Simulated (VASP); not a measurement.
A convergence study with VASP on SnS (space group Cmcm): one setting is varied, all else stays as given below, so the limit is that of these other settings.

```xyz
4
Lattice="2.0857 -6.0149 0.0000 2.0857 6.0149 0.0000 0.0000 0.0000 4.1713" Properties=species:S:1:pos:R:3 pbc="T T T"
Sn     2.0857    -4.4724     3.1285
Sn     2.0857     4.4724     1.0428
S      2.0857    -1.8510     3.1285
S      2.0857     1.8510     1.0428
```

These are PBE GGA, VASP's PBE PAW potentials (set 64) (plane waves; VASP) values and carry that method's errors. The tightest run used: 550 eV cut-off, 14×14×14 Γ-centred mesh, Gaussian smearing of 0.050 eV, potentials Sn_d S.

The settings run are 1×1×1 mesh; 2×2×2 mesh; 3×3×3 mesh; 4×4×4 mesh; 5×5×5 mesh; 6×6×6 mesh; 7×7×7 mesh; 8×8×8 mesh; 9×9×9 mesh; 10×10×10 mesh; 11×11×11 mesh; 12×12×12 mesh; 13×13×13 mesh; 14×14×14 mesh. From which on does the stress (every component) stay within 0.2 GPa of the tightest run?

From 4×4×4 mesh on: it is off by 0.14 there and by no more than 0.2 in any finer run, while 3×3×3 mesh is off by 1.00.
```
setting        E (eV/atom)  pressure (GPa)  irreducible k-points  difference judged (GPa)
-------------  -----------  --------------  --------------------  -----------------------
1×1×1 mesh         -4.3869            3.06                     1                    11.89
2×2×2 mesh         -4.2482           -0.80                     6                     3.61
3×3×3 mesh         -4.4100           -1.71                     8                     1.00
4×4×4 mesh         -4.4170           -1.98                    21                     0.14
5×5×5 mesh         -4.4094           -1.89                    27                     0.05
6×6×6 mesh         -4.4105           -1.87                    52                     0.07
7×7×7 mesh         -4.4105           -1.89                    64                     0.01
8×8×8 mesh         -4.4103           -1.88                   105                     0.01
9×9×9 mesh         -4.4103           -1.88                   125                     0.01
10×10×10 mesh      -4.4103           -1.88                   186                     0.00
11×11×11 mesh      -4.4103           -1.88                   216                     0.00
12×12×12 mesh      -4.4103           -1.88                   301                     0.00
13×13×13 mesh      -4.4103           -1.88                   343                     0.00
14×14×14 mesh      -4.4103           -1.88                   456                     0.00
```

Left out are rungs that failed or repeat a setting and relaxations that didn't move; long series are thinned to 24 rows.

The structure comes from a computed database's SnS entry (Cmcm); how it stands against other phases isn't given here. The cell was not relaxed at this level.
